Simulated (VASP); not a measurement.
Method: PBE GGA, VASP's PBE PAW potentials (set 64) (plane waves; VASP).

A VASP calculation is set up with these files.

**INCAR**
```
# general
SYSTEM = Cl
PREC   = Accurate
ENCUT  = 240   # plane-wave cut-off (eV)
LREAL  = .FALSE.
LASPH  = .TRUE.

# electronic loop
EDIFF  = 1E-6   # SCF stop (eV)
NELM   = 100   # most electronic steps
ALGO   = Normal   # blocked Davidson

# smearing
ISMEAR = 1
SIGMA  = 0.5   # width (eV)

# functional
GGA    = PE

# ions
ISIF   = 2

# output
LWAVE  = .FALSE.
LCHARG = .FALSE.
```

File KPOINTS:
```
K-points
0
gamma
2 2 2
```

POSCAR:
```
Cl
8.260
  0.2711864407  -0.3777239709   0.0000000000
  0.2711864407   0.3777239709   0.0000000000
  0.0000000000   0.0000000000   1.0000000000
Cl
4
direct
  0.8885860000   0.8661970000   0.8915310000
  0.6156650000   0.6219550000   0.4021350000
  0.3850110000   0.3693160000   0.5998330000
  0.1107380000   0.1425320000   0.1065000000
```

POTCAR, in this order: Cl (PBE.64 set). Program: vasp_std.

Output of the run:

### OSZICAR
```
       N       E                     dE             d eps       ncg     rms          rms(c)
DAV:   1     0.137472712649E+03    0.13747E+03   -0.82329E+03   288   0.709E+02
DAV:   2     0.695070593501E+00   -0.13678E+03   -0.13474E+03   418   0.190E+02
DAV:   3    -0.742904818702E+01   -0.81241E+01   -0.81483E+01   326   0.568E+01
DAV:   4    -0.752673597177E+01   -0.97688E-01   -0.97594E-01   360   0.699E+00
DAV:   5    -0.752794436826E+01   -0.12084E-02   -0.12083E-02   350   0.724E-01    0.174E+01
DAV:   6    -0.715407717659E+01    0.37387E+00   -0.28090E-01   328   0.343E+00    0.113E+01
DAV:   7    -0.704440631153E+01    0.10967E+00   -0.54947E-01   296   0.478E+00    0.824E-01
DAV:   8    -0.703520112260E+01    0.92052E-02   -0.54264E-02   328   0.147E+00    0.640E-01
DAV:   9    -0.703390160890E+01    0.12995E-02   -0.65376E-03   338   0.466E-01    0.142E-01
DAV:  10    -0.703407974534E+01   -0.17814E-03   -0.49910E-04   302   0.151E-01    0.577E-02
DAV:  11    -0.703410356204E+01   -0.23817E-04   -0.40481E-05   330   0.420E-02    0.277E-02
DAV:  12    -0.703410971995E+01   -0.61579E-05   -0.10393E-05   340   0.215E-02    0.822E-03
DAV:  13    -0.703411068761E+01   -0.96766E-06   -0.15187E-06   174   0.913E-03
   1 F= -.70341107E+01 E0= -.70667448E+01  d E =0.979023E-01
```

File OUTCAR:
```
------------------------ aborting loop because EDIFF is reached ----------------------------------------
  FORCE on cell =-STRESS in cart. coord.  units (eV):
  Direction    XX          YY          ZZ          XY          YZ          ZX
  --------------------------------------------------------------------------------------
  Total       -2.3626979     -1.4223750     -3.5909566     -0.1189387     -0.2337545     -2.1580519
  in kB      -32.7873350    -19.7384036    -49.8319727     -1.6505211     -3.2438291    -29.9474481
  external PRESSURE =     -34.1192371 kB  Pullay stress =       0.0000000 kB
  volume of cell :      115.45
      direct lattice vectors                 reciprocal lattice vectors
     2.240000000 -3.120000000  0.000000000     0.223214286 -0.160256410  0.000000000
     2.240000000  3.120000000  0.000000000     0.223214286  0.160256410  0.000000000
     0.000000000  0.000000000  8.260000000     0.000000000  0.000000000  0.121065375
 POSITION                                       TOTAL-FORCE (eV/Angst)
 -----------------------------------------------------------------------------------
      3.93071     -0.06985      7.36405         0.648136      0.144016      1.187911
      2.77227      0.01962      3.32164         0.449202      0.017423     -0.609962
      1.68969     -0.04897      4.95462        -0.446372     -0.010063      0.596687
      0.56732      0.09920      0.87969        -0.650966     -0.151376     -1.174636
 -----------------------------------------------------------------------------------
    total drift:                               -0.001985     -0.001064     -0.000065
  FREE ENERGIE OF THE ION-ELECTRON SYSTEM (eV)
  ---------------------------------------------------
  free  energy   TOTEN  =        -7.0341106876 eV

  energy  without entropy=       -7.1320129385  energy(sigma->0) =       -7.06674477
```
(Selected blocks of OUTCAR.)

At this cut-off the stress carries a Pulay error, which pulls relaxed volumes low.

The structure is a typed Cl crystal. The cell was not relaxed at this level, atoms are displaced from their ideal sites. The k-mesh is coarse (spacing up to 0.86 per Å, 2π included), so the numbers may not be converged in it. The run is one of a series of settings (ENCUT = 240, ISMEAR = 1, SIGMA = 0.5, KPOINTS 2×2×2 Γ-centred mesh against the base run), some of them coarse on purpose.
